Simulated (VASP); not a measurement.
Wanted: the native input for a VASP 6.6.1 run.

```yaml
Task: single point
Functional: PBE
Potentials_or_basis: VASP PAW PBE potentials, release 64 (La, Bi_d)
Cutoff: 520 eV
k_mesh: 7 × 7 × 7
Occupations: fermi-dirac, width 0.02 eV
Spin: no spin polarisation
Dipole_correction: no
Further_INCAR_settings: ALGO = Fast; EDIFF = 1e-06; NBANDS = 20
```

The structure of LaBi lies in POSCAR:

```
LaBi
1.0
    0.0000000000      3.3132497951      3.3132497951
    3.3132497951      0.0000000000      3.3132497951
    3.3132497951      3.3132497951      0.0000000000
La Bi
1 1
Direct
    0.0000000000      0.0000000000      0.0000000000
    0.5000000000      0.5000000000      0.5000000000
```

The cell was built by a generator and needn't be a form met in nature.

These files were run (other wordings do the same):

INCAR

```
SYSTEM = LaBi
  PREC = Accurate
  ENCUT = 520
  EDIFF = 1E-6
  ISMEAR = -1
  SIGMA = 0.02
  LREAL = .False.
  LASPH = .True.
  NELM = 100
  ALGO = Fast
  ISIF = 2
  LWAVE = .False.
  LCHARG = .False.
  GGA = PE
  NBANDS = 20
```

KPOINTS

```
Automatic mesh
0
Gamma
  7 7 7
  0 0 0
```

Potentials or basis: VASP PAW PBE potentials, release 64 (La, Bi_d).

Launch:

```console
$ cat potpaw_PBE.64/La/POTCAR potpaw_PBE.64/Bi_d/POTCAR > POTCAR
$ mpirun -np 1 vasp_std > vasp.out
```

Results of the run:

```
Pressure               : 0.6 GPa
Band gap on the k mesh : none (metal or under the smearing width)
```

Caveat: spin-orbit coupling is left out, which moves the levels of the heavy elements.

It took 100 s on 1 thread of Intel(R) Xeon(R) Platinum 8259CL CPU @ 2.50GHz (Skylake/Cascade Lake), on a shared host, peak memory 0.23 GiB.
